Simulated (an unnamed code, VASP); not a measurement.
# InTe in two plane-wave programs, part 2 of 2

Aim: how closely do two programs agree when they are given the same cell, functional and k mesh? The cell is taken from a series of runs on this material, whose earlier steps may have relaxed, scaled, displaced or heated it; both programs get it as it stands.

VASP 6.6.1 and the unnamed code.

So far: The structure; VASP: zone-centre phonons, PBE.

**2. VASP: zone-centre phonons, PBE (continued)**

Level of this step: PBE; plane waves and PAW (In_d, Te) (VASP).

Numbers of over 12 decimals in the logs are rounded to 6 here.

Parts of OUTCAR (step 2):

```text
ion  position               nearest neighbor table
   1  0.331  0.661  0.360-   2 2.83   3 2.89   3 2.92   3 2.92
   2  0.331  0.661  0.278-   1 2.83   4 2.89   4 2.92   4 2.92
   3  0.669  0.339  0.398-   1 2.89   1 2.92   1 2.92
   4  0.669  0.339  0.239-   2 2.89   2 2.92   2 2.92

  LATTYP: Found a base centered orthorhombic cell.
 ALAT       =     4.6024013091
 B/A-ratio  =     1.6495721977
 C/A-ratio  =     7.4960886031

 Subroutine GETGRP returns: Found  4 space group operations
 (whereof  2 operations were pure point group operations)

The static configuration has the point symmetry C_1h.
 The point group associated with its full space group is C_2v.

 Found     25 irreducible k-points:

   k-points           NKPTS =     25   k-points in BZ     NKDIM =     25   number of bands    NBANDS=     25

   dimension x,y,z NGX =    36 NGY =   32 NGZ =  252
   dimension x,y,z NGXF=    72 NGYF=   64 NGZF=  504

   ENCUT  =  500.0 eV  36.75 Ry    6.06 a.u.   8.39  8.09 62.90*2*pi/ulx,y,z

   NELECT =      38.0000    total number of electrons

 k-points in reciprocal lattice and weights: Automatic mesh
   0.00000000  0.00000000  0.00000000       0.012
   0.11111111  0.00000000  0.00000000       0.049
   0.22222222  0.00000000  0.00000000       0.049
   0.33333333  0.00000000  0.00000000       0.049
   0.44444444  0.00000000  0.00000000       0.049
   0.00000000  0.11111111  0.00000000       0.025
   0.11111111  0.11111111  0.00000000       0.049
   0.22222222  0.11111111  0.00000000       0.049
   0.33333333  0.11111111  0.00000000       0.049
[...]
0.00000000  0.44444444  0.00000000       0.025
   0.11111111  0.44444444  0.00000000       0.025

 average (electrostatic) potential at core
       1-103.9751       2-103.9752       3 -96.8066       4 -96.8067

  Total       -1.9292895     -0.5095813      0.0114629     -0.0000000      0.0000000      0.0000000
  in kB       -5.1283599     -1.3545485      0.0304703     -0.0000000      0.0000000      0.0000000
  external PRESSURE =      -2.1508127 kB  Pullay stress =       0.0000000 kB

  energy-cutoff  :      500.00
  volume of cell :      602.74
      direct lattice vectors                 reciprocal lattice vectors
     4.602401309  0.000000000  0.000000000     0.217277880  0.131717715  0.000000000
    -2.301200655  3.795996621  0.000000000     0.000000000  0.263435429  0.000000000
     0.000000000  0.000000000 34.500008000     0.000000000  0.000000000  0.028985501

 POSITION                                       TOTAL-FORCE (eV/Angst)
 -----------------------------------------------------------------------------------
      0.00000      2.51001     12.41555        -0.000000     -0.000304     -0.009118
      0.00000      2.51001      9.58445        -0.000000     -0.000304      0.009118
      2.30120      1.28598     13.73881         0.000000      0.000304      0.010956
      2.30120      1.28598      8.26119         0.000000      0.000304     -0.010956
 -----------------------------------------------------------------------------------
    total drift:                                0.000022     -0.001654      0.000067

 Eigenvectors and eigenvalues of the dynamical matrix
 ----------------------------------------------------

   1 f  =    5.609531 THz    35.245721 2PiTHz  187.113805 cm-1    23.199145 meV
             X         Y         Z           dx          dy          dz
      0.000000  2.510012 12.415553    -0.000000   -0.028199   -0.658956
      0.000000  2.510012  9.584447    -0.000000   -0.028199    0.658956
      2.301201  1.285985 13.738806     0.000000    0.026765    0.253505
      2.301201  1.285985  8.261194     0.000000    0.026765   -0.253505

   2 f  =    4.328893 THz    27.199238 2PiTHz  144.396334 cm-1    17.902856 meV
             X         Y         Z           dx          dy          dz
      0.000000  2.510012 12.415553    -0.000000   -0.091252   -0.505164
      0.000000  2.510012  9.584447     0.000000    0.091252   -0.505164
      2.301201  1.285985 13.738806     0.000000    0.093717    0.477179
      2.301201  1.285985  8.261194    -0.000000   -0.093717    0.477179

   3 f  =    3.946082 THz    24.793963 2PiTHz  131.627119 cm-1    16.319675 meV
             X         Y         Z           dx          dy          dz
      0.000000  2.510012 12.415553     0.000000    0.512059   -0.043694
      0.000000  2.510012  9.584447     0.000000    0.512059    0.043694
      2.301201  1.285985 13.738806    -0.000000   -0.485652   -0.005344
      2.301201  1.285985  8.261194    -0.000000   -0.485652    0.005344

   4 f  =    3.846793 THz    24.170116 2PiTHz  128.315215 cm-1    15.909052 meV
             X         Y         Z           dx          dy          dz
      0.000000  2.510012 12.415553     0.513968   -0.000000    0.000000
      0.000000  2.510012  9.584447     0.513968   -0.000000   -0.000000
      2.301201  1.285985 13.738806    -0.485630    0.000000    0.000000
      2.301201  1.285985  8.261194    -0.485630    0.000000   -0.000000

   5 f  =    3.809548 THz    23.936095 2PiTHz  127.072838 cm-1    15.755017 meV
             X         Y         Z           dx          dy          dz
      0.000000  2.510012 12.415553     0.000000    0.497341   -0.095204
      0.000000  2.510012  9.584447    -0.000000   -0.497341   -0.095204
      2.301201  1.285985 13.738806    -0.000000   -0.485338    0.089640
      2.301201  1.285985  8.261194     0.000000    0.485338    0.089640

   6 f  =    3.688595 THz    23.176124 2PiTHz  123.038273 cm-1    15.254795 meV
             X         Y         Z           dx          dy          dz
      0.000000  2.510012 12.415553     0.503343   -0.000000    0.000000
      0.000000  2.510012  9.584447    -0.503343    0.000000    0.000000
      2.301201  1.285985 13.738806    -0.496635    0.000000   -0.000000
      2.301201  1.285985  8.261194     0.496635   -0.000000   -0.000000

   7 f  =    2.301396 THz    14.460095 2PiTHz   76.766292 cm-1     9.517803 meV
             X         Y         Z           dx          dy          dz
      0.000000  2.510012 12.415553    -0.000000    0.014650    0.252720
      0.000000  2.510012  9.584447    -0.000000    0.014650   -0.252720
      2.301201  1.285985 13.738806     0.000000   -0.014555    0.660080
      2.301201  1.285985  8.261194     0.000000   -0.014555   -0.660080

   8 f  =    0.977057 THz     6.139028 2PiTHz   32.591100 cm-1     4.040780 meV
             X         Y         Z           dx          dy          dz
      0.000000  2.510012 12.415553     0.496635    0.000000    0.000000
      0.000000  2.510012  9.584447    -0.496635   -0.000000    0.000000
      2.301201  1.285985 13.738806     0.503343    0.000000   -0.000000
      2.301201  1.285985  8.261194    -0.503343   -0.000000   -0.000000

   9 f  =    0.898224 THz     5.643709 2PiTHz   29.961531 cm-1     3.714755 meV
             X         Y         Z           dx          dy          dz
      0.000000  2.510012 12.415553    -0.000000    0.494292    0.002212
      0.000000  2.510012  9.584447     0.000000   -0.494292    0.002212
      2.301201  1.285985 13.738806    -0.000000    0.505633   -0.002439
      2.301201  1.285985  8.261194     0.000000   -0.505633   -0.002439

  10 f/i=    0.001595 THz     0.010021 2PiTHz    0.053198 cm-1     0.006596 meV
             X         Y         Z           dx          dy          dz
      0.000000  2.510012 12.415553     0.000000   -0.486607   -0.000185
      0.000000  2.510012  9.584447     0.000000   -0.486607    0.000185
      2.301201  1.285985 13.738806     0.000000   -0.513044   -0.000442
      2.301201  1.285985  8.261194     0.000000   -0.513044    0.000442

  11 f/i=    0.007581 THz     0.047630 2PiTHz    0.252861 cm-1     0.031351 meV
             X         Y         Z           dx          dy          dz
      0.000000  2.510012 12.415553     0.485630    0.000000    0.000000
      0.000000  2.510012  9.584447     0.485630    0.000000    0.000000
      2.301201  1.285985 13.738806     0.513968    0.000000    0.000000
      2.301201  1.285985  8.261194     0.513968    0.000000    0.000000

  12 f/i=    0.009351 THz     0.058754 2PiTHz    0.311917 cm-1     0.038673 meV
             X         Y         Z           dx          dy          dz
      0.000000  2.510012 12.415553    -0.000000    0.000326    0.485532
      0.000000  2.510012  9.584447    -0.000000   -0.000326    0.485532
      2.301201  1.285985 13.738806    -0.000000    0.000037    0.514061
      2.301201  1.285985  8.261194    -0.000000   -0.000037    0.514061

 ELASTIC MODULI CONTR FROM IONIC RELAXATION (kBar)
 Direction    XX          YY          ZZ          XY          YZ          ZX
 --------------------------------------------------------------------------------
 XX         -47.5916    -19.5447    -30.5577     -0.0000     -0.0000     -0.0000
 YY         -19.5447    -50.3609    -29.4561     -0.0000     -0.0000     -0.0000
 ZZ         -30.5577    -29.4561   -132.7299     -0.0000      0.0000     -0.0000
 XY          -0.0000     -0.0000     -0.0000     -8.0058      0.0000     -0.0000
 YZ           0.0000     -0.0000      0.0000      0.0000    -32.7956     -0.0000
 ZX          -0.0000     -0.0000     -0.0000     -0.0000     -0.0000    -64.4909
 --------------------------------------------------------------------------------
```

**3. The unnamed code: zone-centre phonons, PBE**

The unnamed code runs on its PAW soft_1 files.

The same cell, functional and mesh now go to the unnamed code, which takes its cutoff from its data sets.

The input, input.yaml:

```yaml
crystal:
  lattice:
    - [4.6024013091, 0.0, 0.0]
    - [-2.3012006545, 3.7959966211, 0.0]
    - [0.0, 0.0, 34.500008]
  atoms:
    - { symbol: In, position: [0.3306130431, 0.6612260862, 0.3598710063] }
    - { symbol: In, position: [0.3306130431, 0.6612260862, 0.2778100052] }
    - { symbol: Te, position: [0.6693869569, 0.3387739138, 0.3982261682] }
    - { symbol: Te, position: [0.6693869569, 0.3387739138, 0.2394548433] }
  periodic: [true, true, false]
kpoints:
  mp_grid: { grid: [9, 9, 1] }
hamiltonian:
  xc: pbe
  pseudopotentials: { kind: paw, paw: { folder: soft_1 } }
scf:
  occupations: { method: fixed }
output:
  eigenvalues: true
phonons:
  method: dfpt
```

On the command line:

```bash
> dft run input.yaml --threads 4 --pin off --max-ram 16384MiB --backend cpu --events-out ev --progress --plain --runs-dir out
```

The log of the run:

```text
Warning: crystal.symmetry: narrowed to the stabiliser of the run's FFT grids — unitary ops 4 → 2. A phonons.method: dfpt run fills in the rows of the dynamical matrix that it does not solve by its symmetry operations, which is exact only for operations that map its FFT grids onto themselves: filled in by any other, the frequencies could depend on the order in which like atoms are typed, or, by more than the grids' own error, on where the crystal sits among the grids' points. Excluded: 2 operations. The run can therefore solve more perturbations, solve them on more k-points, or both, and cost more. [rest of the remark cut]
Engine: dft, x86_64-unknown-linux-gnu
Pseudopotentials: kind: paw
Pseudopotential: In, paw, valence charge 13, recommended cutoff 420 eV (normal), soft_1/In.paw
Pseudopotential: Te, paw, valence charge 16, recommended cutoff 420 eV (normal), soft_1/Te.paw
Functional definition: PBE
  parameter kappa = 0.804
  parameter beta = 0.066725
  exchange = pbe_x(kappa = kappa, mu = beta*pi^2/3)
  correlation = pbe_c(beta = beta)
Crystal: 4 atoms, lattice volume = 602.739 Å³
Basis set: ecut = 420 eV, 11817 PW (Γ), exchange–correlation on 64×64×480 points (8 copies of the dense FFT grid, shifted against one another)
Bands: 35, of which v1, the nominal top of the filled ones, is band 29 counted from 1 (28 counted from 0)
Symmetry: 4 space group operations
k-points: 25 of 81 (irreducible under 2 space group operations, time reversal used)
Non-local potential: In, projectors of the file, l = 0: 2, l = 1: 2, l = 2: 2, l = 3: 1
Non-local potential: Te, projectors of the file, l = 0: 2, l = 1: 2, l = 2: 2, l = 3: 1
PAW form: soft (Blöchl's): semilocal exchange-correlation on the pseudo side does not see the compensation charge
PAW one-centre angular grid: In, 590 points (default); XC on 64 Gauss nodes
PAW one-centre angular grid: Te, 590 points (default); XC on 64 Gauss nodes
Initial density: superposition of atomic densities (neutral atoms: chi_scale 0, normalization atom)
Initial wavefunctions: pseudopotential atomic-orbital guess
Functional: x = pbe(κ = 0.804, μ = 0.219515), c = pbe(β = 0.066725)
iter 1 solved again at ethr=1.68e-3 eV; its pass at ethr=3.10e-3 eV (dr2=9.75e-1 eV) is discarded
SCF iter   1: F=—  HF=-25157.435578 eV  |F-HF|=—  |Δ(HF+E_count)|=         —  Δρ=1.00e-2  dr2=9.76e-1  ethr=1.68e-3  ⟨swp⟩=1.2  Hψ=4712  notcnv=0  defer=94
preconditioner: auto → Resta (q_TF=auto, 1.847 Å⁻¹)  ε∞=1.5  [insulator: Δε(μ)=1.004 eV  Ē_g=12.740 eV  n_scr=82 (ndim 8)  ℏωp=9.3 eV  f_vac=0.722  ε∞_Penn≈1.5  vacuum switching on, ρ_ref=1.2e-2 e/Å³]
SCF iter   2: F=—  HF=-25157.271303 eV  |F-HF|=—  |Δ(HF+E_count)|=   1.64e-1  Δρ=5.44e-3  dr2=2.79e-1  ethr=1.68e-3  ⟨swp⟩=4.6  Hψ=1638  notcnv=0  defer=100
SCF iter   3: F=—  HF=-25157.271946 eV  |F-HF|=—  |Δ(HF+E_count)|=   6.44e-4  Δρ=2.88e-3  dr2=1.72e-1  ethr=4.80e-4  ⟨swp⟩=4.2  Hψ=1769  notcnv=0  defer=100
SCF iter   4: F=—  HF=-25157.248187 eV  |F-HF|=—  |Δ(HF+E_count)|=   2.38e-2  Δρ=9.27e-4  dr2=4.91e-3  ethr=2.97e-4  ⟨swp⟩=3.1  Hψ=1169  notcnv=0  defer=100
SCF iter   5: F=—  HF=-25157.250041 eV  |F-HF|=—  |Δ(HF+E_count)|=   1.85e-3  Δρ=2.91e-4  dr2=4.63e-4  ethr=8.47e-6  ⟨swp⟩=4.1  Hψ=2095  notcnv=0  defer=100
SCF iter   6: F=—  HF=-25157.250080 eV  |F-HF|=—  |Δ(HF+E_count)|=   3.84e-5  Δρ=9.56e-5  dr2=3.90e-5  ethr=7.99e-7  ⟨swp⟩=2.6  Hψ=1512  notcnv=0  defer=100
SCF iter   7: F=—  HF=-25157.250121 eV  |F-HF|=—  |Δ(HF+E_count)|=   4.17e-5  Δρ=2.35e-5  dr2=5.10e-6  ethr=6.72e-8  ⟨swp⟩=3.4  Hψ=1780  notcnv=0  defer=100
SCF iter   8: F=—  HF=-25157.250219 eV  |F-HF|=—  |Δ(HF+E_count)|=   9.80e-5  Δρ=8.03e-6  dr2=4.31e-7  ethr=8.80e-9  ⟨swp⟩=2.6  Hψ=1577  notcnv=0  defer=100
SCF iter   9: F=—  HF=-25157.250219 eV  |F-HF|=—  |Δ(HF+E_count)|=   1.56e-7  Δρ=1.08e-6  dr2=8.07e-9  ethr=7.43e-10  ⟨swp⟩=3.4  Hψ=1739  notcnv=0  defer=100
SCF iter  10: F=—  HF=-25157.250219 eV  |F-HF|=—  |Δ(HF+E_count)|=   3.99e-9  Δρ=4.43e-7  dr2=1.28e-9  ethr=1.39e-11  ⟨swp⟩=3.0  Hψ=1776  notcnv=0  defer=99
SCF iter  11: F=-25157.250219 eV  HF=-25157.250219 eV  |F-HF|=2.91e-11  |Δ(HF+E_count)|=  2.18e-10  Δρ=8.30e-8  dr2=4.07e-11  ethr=1.00e-12  ⟨swp⟩=26.0  Hψ=9439  notcnv=0
SCF 1 converged in 11 iterations: F = -25157.250219 eV  dr2 = 4.07e-11
  greatest PAW one-centre occupation: 0.998 electrons in one spin orbital (limit 2), on the Te atom at site 2 (counted from 0), in its partial waves of l = 2
DFPT response loops at Γ: preconditioner auto → none (the input reference at scf.mixing.eps_inf says where Resta's filter doesn't serve); β = 0.50; Broyden in place of MSR1
SCF converged after 11 iterations
Free energy (F): -25157.250219 eV
Harris-Foulkes:  -25157.250219 eV  (|F-HF|=2.91e-11)
Internal energy: -25157.250219 eV  (E = F + TS)
E sigma→0 (E₀):  -25157.250219 eV
Fermi energy:    -5.330065 eV
--- Per-component energies (eV) ---
  E_band       = -1387.280108
  E_kinetic    = 776.802189
  E_local      = -110607.598938  (includes V_loc(G=0)·N_el)
  E_nonlocal   = 785.981457
  E_hartree    = 54691.844799
  E_xc         = -528.187352
  E_vxc        = -378.892505  (∫ρ·V_xc dr)
  E_paw        = -17761.433415  (= ΣΔE_a)
  E_vpaw       = -1347.262104  (= ΣTr[D̂ρ^β])
  E_aug_tail   = 0.000489  (compensation charges beyond the density's cutoff)
  E_ewald      = 47485.340550
  E_smearing   = -0.000000  (= −TS)
  E_closure    = 0.000000  (closes the sum)
  Σ components = -25157.250219   (vs F -25157.250219, Δ=0.00e0)
--- Band table (eV; the first three rows and the last of 25) ---
  k-point 0: bands = [... 25 lower, -6.0340, -5.9245, -5.8115, -5.4101, -4.4163, -3.4942, -1.9794 (-1.9794°), -1.7700 (-1.7700°), ... 2 higher]
  k-point 1: bands = [... 25 lower, -6.3752, -6.3172, -6.1740, -5.3301, -3.8886, -3.1057, -2.0242, -1.8024 (-1.8024°), ... 2 higher]
  k-point 2: bands = [... 25 lower, -6.8521, -6.6634, -6.4841, -5.4612, -3.6026, -3.2693, -1.5783, -1.5070, ... 2 higher]
  k-point 24: bands = [... 25 lower, -7.5206, -7.2939, -6.7011, -5.9890, -3.0624, -2.5429, -1.8361, -0.9608, ... 2 higher]
  ° read free of the cell's end (the report's vacuum.weakly_bound_levels)
--- Phonons (Γ-DFPT): 12 representative perturbations + reference, on 25 of 81 k-points (Σ response iterations 48) ---
  ASR residual: 1.456e-4 → 0.000e0 eV/Å²; symmetrization residual: 5.946e-5 eV/Å²
  The last average, over the group as it would stand without the narrowing to the FFT grids, took up to 6.173e-6 eV/Å² of the zone centre's force constants
  ASR residual per site (eV/Å²): 1.35e-4 1.46e-4 8.29e-5 9.14e-5
  Γ frequencies (cm⁻¹): 0.00 0.00 0.00 30.38 31.57 76.51 122.57 127.00 127.88 131.54 144.19 186.72
  non-analytic LO–TO correction: not included (Born effective charges unavailable; polar crystals: no LO–TO splitting at Γ)
```

It took 2 min on 4 threads of Intel Xeon Platinum 8488C (Sapphire Rapids), shared host; peak memory 2.3 GiB.

The column dr2 measures how far the density is from self-consistency, as an energy; F and HF (Harris–Foulkes) agree once it is small.

**4. Differences**

Known differences besides the potentials themselves: fixed occupations in the unnamed code, narrow Gaussian smearing in VASP; the unnamed code cuts the interaction across the vacuum, VASP repeats the sheet without a dipole correction; the data sets hold 58 valence electrons in the unnamed code (on its PAW soft_1 files) and 38 in VASP; the cutoff is 420 eV in the unnamed code and 500 eV in VASP. Total energies have different zeros and are not compared.

Both answers:

```csv
quantity,unnamed code,VASP,difference
optical mode 1 (cm⁻¹),30.4,30.0,+0.4
optical mode 2 (cm⁻¹),31.6,32.6,-1.0
optical mode 3 (cm⁻¹),76.5,76.8,-0.33 %
optical mode 4 (cm⁻¹),122.6,123.0,-0.38 %
optical mode 5 (cm⁻¹),127.0,127.1,-0.06 %
optical mode 6 (cm⁻¹),127.9,128.3,-0.34 %
optical mode 7 (cm⁻¹),131.5,131.6,-0.07 %
optical mode 8 (cm⁻¹),144.2,144.4,-0.14 %
optical mode 9 (cm⁻¹),186.7,187.1,-0.21 %
```

Modes are paired by rising frequency, not by their patterns, so a pair may set unlike modes beside each other; they are those without the splitting of longitudinal modes. Where the cell holds vacuum, a pressure given here is an average over it and none of the material.

**5. Summary of results**

| Item | Value |
| --- | --- |
| r.m.s. difference of the optical zone-centre modes, each program's sorted by frequency (zone-centre phonons, PBE) | 0.46 cm⁻¹ |

The r.m.s. difference of the optical zone-centre modes, each program's sorted by frequency is 0.46 cm⁻¹ (zone-centre phonons, PBE). The data sets hold unlike numbers of valence electrons (58 in the unnamed code and 38 in VASP), so part of the differences may come from the potentials. How closely two codes agree says nothing of how well the functional describes the real material.

[Lines on the potential files, build, host, timing and source positions are cut from VASP's logs without a mark.]

[Logs are printed without paths, hosts, clocks, repeated set-up lines and the standing remarks that a program may print on its own settings, such as how far it seeks lower states.]

[Hosts, paths, dates, database ids (printed as entryN), source tags and the programs' standing remarks are cut or masked in the printed files.]

[VASP runs that did not converge can be left out without a line of their own.]
